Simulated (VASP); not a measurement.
Here is the system:

```xyz
2
Lattice="0.0000 2.9193 2.9193 2.9193 0.0000 2.9193 2.9193 2.9193 0.0000" Properties=species:S:1:pos:R:3 pbc="T T T"
Hg     0.0000     0.0000     0.0000
Te     1.4596     1.4596     1.4596
```

Level of theory: LDA (Ceperley-Alder, Perdew-Zunger), VASP's LDA PAW potentials (set 64) (plane waves; VASP). Settings: 500 eV cut-off, 11×11×11 Γ-centred mesh, first-order Methfessel-Paxton smearing of 0.10 eV, potentials Hg Te.

Energy and stress use the plane-wave basis of the starting cell.

Problem. The ions, cell shape and volume at an external pressure of 45.0 GPa are relaxed. Predict the relaxed structure.

Solution. 
```xyz
2
Lattice="0.0000 2.8488 2.8488 2.8488 0.0000 2.8488 2.8488 2.8488 0.0000" Properties=species:S:1:pos:R:3 pbc="T T T"
Hg     0.0000     0.0000     0.0000
Te     1.4244     1.4244     1.4244
```
Space group F-43m (216), at a tolerance of 0.03 Å.

Problem. How do energy and volume change from the first to the last step?

Solution. The energy (σ→0) changes by +407.3 meV/atom and the volume by -7.1 %, in 5 ionic steps.

| step | E(σ→0) (eV) | max force (eV/Å) | pressure (GPa) | volume (Å³) |
|---|---|---|---|---|
| 1 | -3.8358 | 0.000 | 30.06 | 49.76 |
| 2 | 3.4389 | 0.000 | 160.95 | 34.85 |
| 3 | -3.1379 | 0.000 | 42.97 | 46.67 |
| 4 | -3.0572 | 0.000 | 44.38 | 46.37 |
| 5 | -3.0212 | 0.000 | 45.05 | 46.24 |

The compound is HgTe in the zinc blende structure. This run relaxes it under an external pressure of 45 GPa, where zinc blende is hypothetical: real HgTe turns into denser phases at far lower pressure. Symmetry was kept, so distortions that lower it aren't found.
